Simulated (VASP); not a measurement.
Data:

```xyz
4
Lattice="2.0397 -3.5329 0.0000 2.0397 3.5329 0.0000 0.0000 0.0000 5.5961" Properties=species:S:1:pos:R:3 pbc="T T T"
Mn     0.0000     0.0000     2.7981
Mn     0.0000     0.0000     0.0000
Sb     2.0397     1.1776     1.3990
Sb     2.0397    -1.1776     4.1971
```
Starting moments (μB, in the order of the record's atoms Mn Mn Sb Sb): 3.2 3.2 -0.1 -0.1.

The numbers are results of PBE GGA, VASP's PBE PAW potentials (set 64) (plane waves; VASP), not measurements. Settings: 480 eV cut-off, 12×12×8 Γ-centred mesh, first-order Methfessel-Paxton smearing of 0.10 eV, potentials Mn_pv Sb.

Each row applies one change to this cell, which was relaxed at other settings and keeps the small stress of the first row; at a fixed cut-off the stress holds a Pulay part, so it need not integrate to ΔE exactly. Stress is in GPa, positive when the cell is compressed.

```tsv
change	ΔE (meV/atom)	σxx	σyy	σzz	largest shear component, with its sign (GPa)	largest force (eV/Å)	moment (μB)
none	0.0	0.47	0.47	0.13	0.00	0.000	6.33
uniaxial strain of +0.5 % along z	0.0	0.32	0.32	-0.40	0.00	0.000	6.37
uniaxial strain of -0.5 % along z	0.3	0.61	0.61	0.70	0.00	0.000	6.29
uniaxial strain of +1.0 % along z	0.4	0.19	0.19	-0.91	0.00	0.000	6.42
uniaxial strain of -1.0 % along z	1.0	0.78	0.78	1.32	0.00	0.000	6.26
uniaxial strain of +1.5 % along z	1.0	0.05	0.05	-1.41	0.00	0.000	6.45
uniaxial strain of -1.5 % along z	2.0	0.97	0.97	1.97	0.00	0.000	6.23
uniaxial strain of +2.0 % along z	2.0	-0.10	-0.10	-1.89	0.00	0.000	6.49
uniaxial strain of -2.0 % along z	3.6	1.17	1.17	2.66	0.00	0.000	6.20
uniaxial strain of +2.5 % along z	3.2	-0.25	-0.25	-2.36	0.00	0.000	6.52
uniaxial strain of -2.5 % along z	5.5	1.37	1.37	3.34	0.00	0.000	6.16
uniaxial strain of +3.0 % along z	4.7	-0.41	-0.41	-2.82	0.00	0.000	6.55
uniaxial strain of -3.0 % along z	7.9	1.56	1.56	3.99	0.00	0.000	6.12
```

Failed runs are left out, and for metals the shear rows, which the mesh's noise covers.

The compound is MnSb in the NiAs type structure. The spin order is the one that the start imposed; others were not tried in this run.
